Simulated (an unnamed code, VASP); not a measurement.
# Cu: VASP beside the unnamed code, part 2 of 2

Aim: how closely do two programs agree when they are given the same cell, functional and k mesh? The cell is taken from a series of runs on this material, whose earlier steps may have relaxed, scaled, displaced or heated it; both programs get it as it stands.

VASP 6.6.1 and the unnamed code.

So far: Set-up; the unnamed code: zone-centre phonons, PBEsol.

### Step 3. VASP: zone-centre phonons, PBEsol

Level of this step: PBEsol; plane waves and PAW (Cu) (VASP).

The same cell, functional, mesh and smearing now go to VASP, with its own data sets.

Lines of VASP's logs that name or quote its potential files are left out.

INCAR reads:

```
SYSTEM = Cu
PREC = Accurate
ENCUT = 600
EDIFF = 1E-08
NELM = 120
ISMEAR = 1
SIGMA = 0.15
LREAL = .FALSE.
ALGO = Normal
GGA = PS
NBANDS = 22
LASPH = .TRUE.
LORBIT = 11
LWAVE = .FALSE.
LCHARG = .FALSE.
ISIF = 2
IBRION = 8
GGA_COMPAT = .FALSE.
NELMDL = -8
KPAR = 2
```

POSCAR reads:

```
Cu
1.0
    2.4697446222      0.0000000000      0.0000000000
   -1.2348723111      2.1388615836      0.0000000000
    0.0000000000      0.0000000000     32.1369403581
Cu
3
Direct
    0.0000000001      0.0000000000      0.2028144824
    0.3333333334      0.6666666667      0.2671142587
    0.6666666667      0.3333333334      0.3314140349
```

KPOINTS reads:

```
Automatic mesh
0
Gamma
18 18 1
0 0 0
```

The projector-augmented-wave data sets are Cu (PBE family, release 64).

Command:

```bash
$ mpirun -np 2 vasp_std
```

Numbers of over 12 decimals in the logs are rounded to 6 here.

Output:

```text
[banner, memory and clock lines left out]
running    2 mpi-ranks, on    1 nodes
 distrk:  each k-point on    1 cores,    2 groups
 distr:  one band on    1 cores,    1 groups

 POSCAR found type information on POSCAR Cu
 POSCAR found :  1 types and       3 ions
|                                                                             |
|               ----> ADVICE to this user running VASP <----                  |
|                                                                             |
|     You enforced a specific xc type in the INCAR file but a different       |
|     [... a line on the potential file left out ...]
|     I HOPE YOU KNOW WHAT YOU ARE DOING!                                     |
|                                                                             |

 LDA part: xc-table for (Slater+PW92), standard interpolation
 POSCAR, INCAR and KPOINTS ok, starting setup
 FFT: planning ... GRIDC
 FFT: planning ... GRID_SOFT
 FFT: planning ... GRID
 WAVECAR not read
 entering main loop
       N       E                     dE             d eps       ncg     rms          rms(c)
DAV:   1     0.263763728886E+03    0.26376E+03   -0.14208E+04  1636   0.164E+03
DAV:   2    -0.504490110678E+00   -0.26427E+03   -0.25324E+03  1662   0.339E+02
DAV:   3    -0.142333327454E+02   -0.13729E+02   -0.13090E+02  1910   0.123E+02
DAV:   4    -0.148220740366E+02   -0.58874E+00   -0.57948E+00  1904   0.275E+01
DAV:   5    -0.148373883776E+02   -0.15314E-01   -0.15312E-01  2208   0.383E+00
DAV:   6    -0.148379398767E+02   -0.55150E-03   -0.55149E-03  2160   0.609E-01
DAV:   7    -0.148379640225E+02   -0.24146E-04   -0.24146E-04  2388   0.112E-01
DAV:   8    -0.148379652821E+02   -0.12595E-05   -0.12596E-05  2240   0.205E-02    0.144E+01
DAV:   9    -0.133671540254E+02    0.14708E+01   -0.33315E+01  1908   0.134E+02    0.801E+00
DAV:  10    -0.118390723895E+02    0.15281E+01   -0.66769E+00  1952   0.615E+01    0.801E-01
DAV:  11    -0.118432451756E+02   -0.41728E-02   -0.42428E-01  1996   0.189E+01    0.123E+00
DAV:  12    -0.118265145853E+02    0.16731E-01   -0.10849E-01  2100   0.178E+01    0.860E-01
DAV:  13    -0.118150503409E+02    0.11464E-01   -0.38605E-02  2228   0.642E+00    0.973E-02
DAV:  14    -0.118149365944E+02    0.11375E-03   -0.45014E-03  2954   0.173E+00    0.628E-02
[...]
DAV:  23    -0.118150006777E+02   -0.43538E-05   -0.18680E-07  1802   0.127E-02    0.112E-04
DAV:  24    -0.118150012473E+02   -0.56964E-06   -0.13577E-08  1330   0.308E-03    0.298E-04
DAV:  25    -0.118150021388E+02   -0.89148E-06   -0.42178E-08  1304   0.489E-03    0.135E-04
DAV:  26    -0.118150022821E+02   -0.14327E-06   -0.26662E-09  1312   0.965E-04    0.104E-04
DAV:  27    -0.118150024980E+02   -0.21592E-06   -0.30162E-09  1140   0.118E-03    0.329E-05
DAV:  28    -0.118150025178E+02   -0.19758E-07   -0.17265E-10  1366   0.503E-04    0.342E-05
DAV:  29    -0.118150025445E+02   -0.26734E-07   -0.66164E-10  1102   0.496E-04    0.335E-05
DAV:  30    -0.118150025449E+02   -0.44110E-09   -0.79871E-11  1228   0.201E-04
   1 F= -.11815003E+02 E0= -.11812542E+02  d E =-.738188E-02
 Linear response reoptimize wavefunctions to high precision
DAV:   1    -0.118150025481E+02   -0.31332E-08    0.10872E-11  1126   0.150E-04
DAV:   2    -0.118150025481E+02   -0.21828E-10    0.29576E-11  1222   0.654E-05
 Linear response DOF=           4
 Linear response progress:
  Degree of freedom:   1/  4
       N       E                     dE             d eps       ncg     rms          rms(c)
RMM:   1    -0.224766124326E+00   -0.22477E+00   -0.74361E-02  9680   0.452E+00
RMM:   2    -0.231006715916E+00   -0.62406E-02   -0.25832E-02  9984   0.162E+00    0.109E-01
RMM:   3    -0.230754359194E+00    0.25236E-03   -0.90577E-04 10736   0.257E-01    0.709E-02
RMM:   4    -0.230366051950E+00    0.38831E-03   -0.49199E-04 11163   0.165E-01    0.192E-02
RMM:   5    -0.230366550002E+00   -0.49805E-06   -0.30830E-05 11170   0.345E-02    0.797E-03
RMM:   6    -0.230325003065E+00    0.41547E-04   -0.12260E-06 10078   0.108E-02    0.449E-03
RMM:   7    -0.230314564820E+00    0.10438E-04   -0.46900E-07  9233   0.100E-02    0.254E-03
RMM:   8    -0.230300900670E+00    0.13664E-04   -0.74194E-07 11719   0.715E-03    0.569E-04
RMM:   9    -0.230301813228E+00   -0.91256E-06   -0.29630E-08 10951   0.146E-03    0.409E-04
RMM:  10    -0.230304904852E+00   -0.30916E-05   -0.43239E-09 11531   0.702E-04    0.117E-04
RMM:  11    -0.230306568070E+00   -0.16632E-05   -0.63626E-10 12097   0.275E-04    0.591E-05
RMM:  12    -0.230306434721E+00    0.13335E-06   -0.84427E-11  9982   0.665E-05    0.409E-05
RMM:  13    -0.230306151454E+00    0.28327E-06   -0.26098E-10 11704   0.641E-05    0.123E-05
RMM:  14    -0.230305983442E+00    0.16801E-06   -0.13436E-10 11910   0.449E-05    0.498E-06
RMM:  15    -0.230306002133E+00   -0.18691E-07   -0.43329E-11 11013   0.220E-05    0.209E-06
RMM:  16    -0.230306023119E+00   -0.20986E-07   -0.40230E-11 12125   0.216E-05    0.211E-07
RMM:  17    -0.230306025554E+00   -0.24356E-08   -0.54281E-11  9676   0.190E-05    0.496E-08
 first order change of Fermi-energy   0.81070E-04
 force on displaced ion       1 direction 1 :  -0.670  -0.000   0.000
 Linear response progress:
  Degree of freedom:   2/  4
       N       E                     dE             d eps       ncg     rms          rms(c)
RMM:   1    -0.266070364995E+00   -0.26607E+00   -0.90413E-02  2227   0.508E+00
RMM:   2    -0.271164352848E+00   -0.50940E-02   -0.23234E-02  2158   0.174E+00    0.134E-01
RMM:   3    -0.271728658804E+00   -0.56431E-03   -0.19617E-03  2270   0.437E-01    0.108E-01
RMM:   4    -0.271834979484E+00   -0.10632E-03   -0.74326E-04  2032   0.419E-01    0.864E-02
RMM:   5    -0.272157403216E+00   -0.32242E-03   -0.24610E-04  2059   0.221E-01    0.424E-02
RMM:   6    -0.272148342305E+00    0.90609E-05   -0.12501E-04  2060   0.172E-01    0.128E-02
RMM:   7    -0.272139924050E+00    0.84183E-05   -0.58631E-05  2503   0.881E-02    0.980E-03
RMM:   8    -0.272121788536E+00    0.18136E-04   -0.44332E-06  2253   0.206E-02    0.635E-03
RMM:   9    -0.272083371021E+00    0.38418E-04   -0.26266E-06  2356   0.144E-02    0.223E-03
RMM:  10    -0.272072575975E+00    0.10795E-04   -0.79180E-07  2330   0.813E-03    0.109E-03
RMM:  11    -0.272078152279E+00   -0.55763E-05   -0.11922E-07  2230   0.309E-03    0.250E-04
RMM:  12    -0.272076401299E+00    0.17510E-05   -0.35357E-08  2671   0.141E-03    0.237E-04
RMM:  13    -0.272072869671E+00    0.35316E-05   -0.80094E-09  2407   0.981E-04    0.212E-04
RMM:  14    -0.272074341937E+00   -0.14723E-05   -0.65651E-09  2443   0.592E-04    0.616E-05
RMM:  15    -0.272074457907E+00   -0.11597E-06   -0.24734E-09  2728   0.173E-04    0.473E-05
RMM:  16    -0.272074019464E+00    0.43844E-06   -0.46063E-09  2630   0.230E-04    0.402E-05
RMM:  17    -0.272074174787E+00   -0.15532E-06   -0.20947E-09  2450   0.850E-05    0.277E-05
RMM:  18    -0.272074286256E+00   -0.11147E-06   -0.48273E-10  2594   0.745E-05    0.452E-06
RMM:  19    -0.272074332865E+00   -0.46609E-07   -0.28552E-11  2775   0.399E-05    0.268E-06
RMM:  20    -0.272074350244E+00   -0.17379E-07   -0.12106E-10  2397   0.279E-05    0.279E-06
RMM:  21    -0.272074332298E+00    0.17946E-07   -0.51289E-11  2643   0.261E-05    0.697E-07
RMM:  22    -0.272074317131E+00    0.15167E-07   -0.13076E-10  2872   0.240E-05    0.116E-06
RMM:  23    -0.272074318402E+00   -0.12711E-08   -0.12765E-10  2674   0.228E-05    0.167E-07
 first order change of Fermi-energy  -0.12652E+00
 force on displaced ion       1 direction 3 :  -0.000  -0.000  -4.520
 Linear response progress:
  Degree of freedom:   3/  4
       N       E                     dE             d eps       ncg     rms          rms(c)
RMM:   1    -0.225977749815E+00   -0.22598E+00   -0.78502E-02  5440   0.457E+00
RMM:   2    -0.231322701982E+00   -0.53450E-02   -0.22209E-02  5241   0.171E+00    0.120E-01
RMM:   3    -0.231273414824E+00    0.49287E-04   -0.11571E-03  5834   0.314E-01    0.788E-02
RMM:   4    -0.230975636414E+00    0.29778E-03   -0.62437E-04  6077   0.186E-01    0.236E-02
RMM:   5    -0.230958602749E+00    0.17034E-04   -0.40484E-05  6008   0.427E-02    0.971E-03
RMM:   6    -0.230923414530E+00    0.35188E-04   -0.25556E-06  5185   0.196E-02    0.661E-03
RMM:   7    -0.230904916090E+00    0.18498E-04   -0.18643E-06  5117   0.177E-02    0.257E-03
RMM:   8    -0.230891343809E+00    0.13572E-04   -0.19123E-06  6426   0.102E-02    0.971E-04
RMM:   9    -0.230894475166E+00   -0.31314E-05   -0.77062E-08  6376   0.183E-03    0.475E-04
RMM:  10    -0.230899706756E+00   -0.52316E-05   -0.12923E-08  6290   0.881E-04    0.431E-05
RMM:  11    -0.230900253642E+00   -0.54689E-06   -0.29242E-09  6042   0.247E-04    0.800E-05
RMM:  12    -0.230899894963E+00    0.35868E-06   -0.24165E-09  5978   0.817E-05    0.649E-05
RMM:  13    -0.230899382118E+00    0.51284E-06   -0.92586E-10  6181   0.805E-05    0.182E-05
RMM:  14    -0.230899198589E+00    0.18353E-06   -0.51201E-10  6657   0.440E-05    0.950E-07
RMM:  15    -0.230899187719E+00    0.10870E-07   -0.25752E-10  6389   0.225E-05    0.622E-07
RMM:  16    -0.230899185937E+00    0.17813E-08   -0.24341E-10  5901   0.189E-05    0.113E-07
 first order change of Fermi-energy   0.38368E-04
 force on displaced ion       2 direction 1 :  -1.667   0.000   0.000
 Linear response progress:
  Degree of freedom:   4/  4
       N       E                     dE             d eps       ncg     rms          rms(c)
RMM:   1    -0.273742492901E+00   -0.27374E+00   -0.11540E-01  2323   0.511E+00
RMM:   2    -0.270680745945E+00    0.30617E-02   -0.23092E-02  1983   0.225E+00    0.122E-01
RMM:   3    -0.271205079046E+00   -0.52433E-03   -0.48744E-03  2409   0.550E-01    0.825E-02
RMM:   4    -0.271513737954E+00   -0.30866E-03   -0.51890E-04  2527   0.162E-01    0.204E-02
RMM:   5    -0.271587408204E+00   -0.73670E-04   -0.81449E-05  2126   0.105E-01    0.396E-02
RMM:   6    -0.271571535266E+00    0.15873E-04   -0.42093E-05  2027   0.100E-01    0.638E-03
RMM:   7    -0.271559644234E+00    0.11891E-04   -0.66674E-06  2635   0.200E-02    0.411E-03
RMM:   8    -0.271538996475E+00    0.20648E-04   -0.14749E-06  2105   0.132E-02    0.211E-03
RMM:   9    -0.271535090125E+00    0.39064E-05    0.87448E-07  2109   0.851E-03    0.129E-03
RMM:  10    -0.271535861943E+00   -0.77182E-06   -0.65690E-07  2124   0.595E-03    0.211E-04
RMM:  11    -0.271535307345E+00    0.55460E-06   -0.14639E-07  2655   0.209E-03    0.194E-04
RMM:  12    -0.271535423360E+00   -0.11602E-06   -0.61917E-08  2555   0.515E-04    0.815E-05
RMM:  13    -0.271534081823E+00    0.13415E-05    0.38211E-09  2574   0.238E-04    0.399E-05
RMM:  14    -0.271534192568E+00   -0.11075E-06   -0.95629E-09  2627   0.170E-04    0.499E-05
RMM:  15    -0.271534483582E+00   -0.29101E-06   -0.24258E-08  2296   0.213E-04    0.424E-05
RMM:  16    -0.271534551022E+00   -0.67439E-07   -0.63209E-09  2594   0.135E-04    0.797E-06
RMM:  17    -0.271534580216E+00   -0.29194E-07    0.19897E-10  2601   0.746E-05    0.106E-05
RMM:  18    -0.271534593678E+00   -0.13462E-07   -0.11269E-09  2337   0.581E-05    0.448E-06
RMM:  19    -0.271534535343E+00    0.58335E-07    0.16858E-09  2386   0.462E-05    0.440E-06
RMM:  20    -0.271534533094E+00    0.22486E-08   -0.89929E-10  2477   0.401E-05    0.184E-06
 first order change of Fermi-energy   0.20449E-02
 force on displaced ion       2 direction 3 :  -0.000   0.000  -8.468
 Linear response finished
```

Parts of OUTCAR (step 3):

```text
ion  position               nearest neighbor table
   1  0.000  0.000  0.203-   2 2.51   2 2.51   2 2.51
   2  0.333  0.667  0.267-   3 2.51   3 2.51   3 2.51   1 2.51   1 2.51   1 2.51
   3  0.667  0.333  0.331-   2 2.51   2 2.51   2 2.51

  LATTYP: Found a hexagonal cell.
 ALAT       =     2.4697446222
 C/A-ratio  =    13.0122523881

 Subroutine GETGRP returns: Found 12 space group operations
 (whereof  6 operations were pure point group operations)

The static configuration has the point symmetry C_3v.
 The point group associated with its full space group is D_3d.

 Found     37 irreducible k-points:

   k-points           NKPTS =     37   k-points in BZ     NKDIM =     37   number of bands    NBANDS=     22

   dimension x,y,z NGX =    20 NGY =   20 NGZ =  270
   dimension x,y,z NGXF=    40 NGYF=   40 NGZF=  540

   ENCUT  =  600.0 eV  44.10 Ry    6.64 a.u.   4.93  4.93 64.19*2*pi/ulx,y,z

   NELECT =      33.0000    total number of electrons

 k-points in reciprocal lattice and weights: Automatic mesh
   0.00000000  0.00000000  0.00000000       0.003
   0.05555556  0.00000000  0.00000000       0.019
   0.11111111  0.00000000  0.00000000       0.019
   0.16666667  0.00000000  0.00000000       0.019
   0.22222222 -0.00000000  0.00000000       0.019
   0.27777778 -0.00000000  0.00000000       0.019
   0.33333333 -0.00000000  0.00000000       0.019
   0.38888889  0.00000000  0.00000000       0.019
   0.44444444 -0.00000000  0.00000000       0.019
[...]
0.33333333  0.27777778  0.00000000       0.037
   0.33333333  0.33333333  0.00000000       0.006

 average (electrostatic) potential at core
       1 -73.2997       2 -73.5723       3 -73.2997

  Total        0.2045232      0.2045232      0.0878925      0.0000000     -0.0000000      0.0000000
  in kB        1.9302511      1.9302511      0.8295127      0.0000000     -0.0000000      0.0000000
  external PRESSURE =       1.5633383 kB  Pullay stress =       0.0000000 kB

  energy-cutoff  :      600.00
  volume of cell :      169.76
      direct lattice vectors                 reciprocal lattice vectors
     2.469744622  0.000000000  0.000000000     0.404900163  0.233769218  0.000000000
    -1.234872311  2.138861584  0.000000000     0.000000000  0.467538436  0.000000000
     0.000000000  0.000000000 32.136940358     0.000000000  0.000000000  0.031116839

 POSITION                                       TOTAL-FORCE (eV/Angst)
 -----------------------------------------------------------------------------------
      0.00000      0.00000      6.51784        -0.000000      0.000000     -0.023283
      0.00000      1.42591      8.58424        -0.000000      0.000000     -0.000000
      1.23487      0.71295     10.65063         0.000000     -0.000000      0.023283
 -----------------------------------------------------------------------------------
    total drift:                               -0.000000     -0.000000      0.000047

 Eigenvectors and eigenvalues of the dynamical matrix
 ----------------------------------------------------

   1 f  =    7.001801 THz    43.993613 2PiTHz  233.554942 cm-1    28.957109 meV
             X         Y         Z           dx          dy          dz
      0.000000  0.000000  6.517837    -0.000000   -0.000000    0.409696
      0.000000  1.425908  8.584235     0.000000    0.000000   -0.815045
      1.234872  0.712954 10.650633    -0.000000   -0.000000    0.409696

   2 f  =    4.279131 THz    26.886574 2PiTHz  142.736450 cm-1    17.697056 meV
             X         Y         Z           dx          dy          dz
      0.000000  0.000000  6.517837    -0.000000   -0.000000    0.707107
      0.000000  1.425908  8.584235     0.000000    0.000000    0.000000
      1.234872  0.712954 10.650633    -0.000000   -0.000000   -0.707107

   3 f  =    3.069153 THz    19.284057 2PiTHz  102.375927 cm-1    12.692991 meV
             X         Y         Z           dx          dy          dz
      0.000000  0.000000  6.517837     0.399631   -0.000000    0.000000
      0.000000  1.425908  8.584235    -0.824979    0.000000   -0.000000
      1.234872  0.712954 10.650633     0.399631   -0.000000   -0.000000

   4 f  =    3.069153 THz    19.284057 2PiTHz  102.375927 cm-1    12.692991 meV
             X         Y         Z           dx          dy          dz
      0.000000  0.000000  6.517837     0.000000    0.399631    0.000000
      0.000000  1.425908  8.584235    -0.000000   -0.824979    0.000000
      1.234872  0.712954 10.650633     0.000000    0.399631    0.000000

   5 f  =    1.465735 THz     9.209482 2PiTHz   48.891643 cm-1     6.061788 meV
             X         Y         Z           dx          dy          dz
      0.000000  0.000000  6.517837    -0.707107   -0.000001   -0.000000
      0.000000  1.425908  8.584235     0.000000    0.000000   -0.000000
      1.234872  0.712954 10.650633     0.707107    0.000001   -0.000000

   6 f  =    1.465735 THz     9.209482 2PiTHz   48.891643 cm-1     6.061788 meV
             X         Y         Z           dx          dy          dz
      0.000000  0.000000  6.517837     0.000001   -0.707107    0.000000
      0.000000  1.425908  8.584235     0.000000    0.000000    0.000000
      1.234872  0.712954 10.650633    -0.000001    0.707107    0.000000

   7 f/i=    0.017578 THz     0.110446 2PiTHz    0.586342 cm-1     0.072697 meV
             X         Y         Z           dx          dy          dz
      0.000000  0.000000  6.517837     0.000000   -0.000000   -0.576324
      0.000000  1.425908  8.584235     0.000000   -0.000000   -0.579398
      1.234872  0.712954 10.650633     0.000000   -0.000000   -0.576324

   8 f/i=    0.045577 THz     0.286367 2PiTHz    1.520278 cm-1     0.188490 meV
             X         Y         Z           dx          dy          dz
      0.000000  0.000000  6.517837     0.001226   -0.583347    0.000000
      0.000000  1.425908  8.584235     0.001188   -0.565162    0.000000
      1.234872  0.712954 10.650633     0.001226   -0.583347    0.000000

   9 f/i=    0.045577 THz     0.286367 2PiTHz    1.520278 cm-1     0.188490 meV
             X         Y         Z           dx          dy          dz
      0.000000  0.000000  6.517837    -0.583347   -0.001226   -0.000000
      0.000000  1.425908  8.584235    -0.565162   -0.001188   -0.000000
      1.234872  0.712954 10.650633    -0.583347   -0.001226   -0.000000

 ELASTIC MODULI CONTR FROM IONIC RELAXATION (kBar)
 Direction    XX          YY          ZZ          XY          YZ          ZX
 --------------------------------------------------------------------------------
 XX         -70.8390    -48.2213   -144.0807     -0.0000     29.7132      0.0000
 YY         -48.2213    -70.8390   -144.0807      0.0000    -29.7132     -0.0000
 ZZ        -144.0807   -144.0807   -348.7182      0.0000     -0.0000     -0.0000
 XY          -0.0000      0.0000      0.0000    -11.3088      0.0000     11.6225
 YZ          29.7132    -29.7132     -0.0000      0.0000    -78.0697     -0.0000
 ZX           0.0000     -0.0000     -0.0000     11.6225     -0.0000    -11.9449
 --------------------------------------------------------------------------------
```

This run has no spin polarisation. Its electron count is odd, so without a moment it is a metal by construction.

### Step 4. Side by side

Known differences besides the potentials themselves: the unnamed code cuts the interaction across the vacuum, VASP repeats the sheet without a dipole correction; the data sets hold 57 valence electrons in the unnamed code (on its default PAW (the set named soft_2) files) and 33 in VASP; the cutoff is 420 eV in the unnamed code and 600 eV in VASP; the unnamed code makes its cores anew for this functional, VASP keeps those of its PBE data sets. Total energies have different zeros and are not compared.

The two programs side by side:

```csv
quantity,unnamed code,VASP,difference
optical mode 1 to 2 (cm⁻¹),52.3,48.9,+3.4
optical mode 3 to 4 (cm⁻¹),101.8,102.4,-0.57 %
optical mode 5 (cm⁻¹),139.9,142.7,-2.01 %
optical mode 6 (cm⁻¹),231.9,233.6,-0.72 %
```

Modes are paired by rising frequency, not by their patterns, so a pair may set unlike modes beside each other; they are those without the splitting of longitudinal modes. Where the cell holds vacuum, a pressure given here is an average over it and none of the material.

### Step 5. Summary of results

- r.m.s. difference of the optical zone-centre modes, each program's sorted by frequency (zone-centre phonons, PBEsol): 2.4 cm⁻¹
- difference in optical mode 5 (zone-centre phonons, PBEsol): -2.0 %

**Reading.** The r.m.s. difference of the optical zone-centre modes, each program's sorted by frequency is 2.4 cm⁻¹ (zone-centre phonons, PBEsol). The data sets hold unlike numbers of valence electrons (57 in the unnamed code and 33 in VASP), so part of the differences may come from the potentials. Among the rows given in per cent, the largest difference of the zone-centre phonons, PBEsol pair is in optical mode 5, -2.0 %. How closely two codes agree says nothing of how well the functional describes the real material.

[Lines on the potential files, build, host, timing and source positions are cut from VASP's logs without a mark.]

[Logs are printed without paths, hosts, clocks, repeated set-up lines and the standing remarks that a program may print on its own settings, such as how far it seeks lower states.]

[Hosts, paths, dates, database ids (printed as entryN), source tags and the programs' standing remarks are cut or masked in the printed files.]

[VASP runs that did not converge can be left out without a line of their own.]
